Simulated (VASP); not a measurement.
OSZICAR of a VASP run on Ge$_{43}$H$_{16}$N:

**OSZICAR**
```
       N       E                     dE             d eps       ncg     rms          rms(c)
DAV:   1    -0.247634953960E+03   -0.24763E+03   -0.42390E-07  1968   0.225E-03    0.439E-04
DAV:   2    -0.247634953942E+03    0.17289E-07   -0.27104E-07  1960   0.371E-03    0.399E-04
DAV:   3    -0.247634953911E+03    0.31157E-07   -0.51704E-08  1560   0.166E-03    0.652E-05
DAV:   4    -0.247634953912E+03   -0.92859E-09   -0.22315E-08  1472   0.272E-04
   1 F= -.24763495E+03 E0= -.24763020E+03  d E =-.951073E-02  mag=     1.0000
```

### Question
Which electronic solver shows in the log?

### Answer
It is blocked Davidson (ALGO = Normal, or the opening steps of other solvers). The INCAR had ALGO = Normal.

### Question
How was spin treated?

### Answer
Collinear spin (ISPIN = 2): the summary line carries one mag value, 1.00 μB in the cell.

### Question
Can the final energy be trusted as converged?

### Answer
The calculation finished and met its thresholds. It stopped with EDIFF = 1E-6, NELM = 100 (PBE GGA, plane waves, VASP's PBE PAW potentials (set 64)). This is a static run, so only the electronic energy is converged: the atoms are not fully relaxed, and the largest force is 0.31 eV/Å.

The cell is a thin slab with vacuum, built from Ge (diamond). The total moment is held at 1 μB (NUPDOWN = 1), the lowest spin that the odd number of electrons (193) allows. This run alone doesn't show whether a higher spin would lie lower in energy.
